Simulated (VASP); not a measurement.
A convergence study with VASP on Mg2Sn (antifluorite): one setting is varied, all else stays as given below, so the limit is that of these other settings. ε∞ is the independent-particle value.

```yaml
crystal:
  lattice:
    - [0.00000, 3.38000, 3.38000]
    - [3.38000, 0.00000, 3.38000]
    - [3.38000, 3.38000, 0.00000]
  atoms:
    - { symbol: Mg, position: [0.25000, 0.25000, 0.25000] }
    - { symbol: Mg, position: [0.75000, 0.75000, 0.75000] }
    - { symbol: Sn, position: [0.00000, 0.00000, 0.00000] }
```

Level of theory: PBE GGA, VASP's PBE PAW potentials (set 64) (plane waves; VASP). The tightest run used: 550 eV cut-off, 4×4×4 Γ-centred mesh, Gaussian smearing of 0.050 eV, potentials Mg Sn_d.

**Question.** The settings run are NBANDS = 10; NBANDS = 11; NBANDS = 13; NBANDS = 17; NBANDS = 25; NBANDS = 41; NBANDS = 73; NBANDS = 137. From which on does the mean ε∞ stay within 0.3  of the tightest run?

**Answer.** From NBANDS = 17 on: it is off by 0.14 there and by no more than 0.3 in any finer run, while NBANDS = 13 is off by 0.38.
```csv
setting,mean ε∞,bands,difference judged ()
NBANDS = 10,36.80,10,4.99
NBANDS = 11,39.89,11,1.89
NBANDS = 13,41.40,13,0.38
NBANDS = 17,41.64,17,0.14
NBANDS = 25,41.68,25,0.10
NBANDS = 41,41.70,41,0.08
NBANDS = 73,41.72,73,0.07
NBANDS = 137,41.78,137,0.00
```

VASP warned of too few bands at NBANDS = 10.

The compound is Mg2Sn in the antifluorite structure. The cell was not relaxed at this level. PBE closes or nearly closes the small gap of Mg2Sn, and the 4×4×4 mesh is coarse for such a case, so the size of ε∞ is not converged and is far too high for the real semiconductor. The rows show only how it converges with the number of bands.
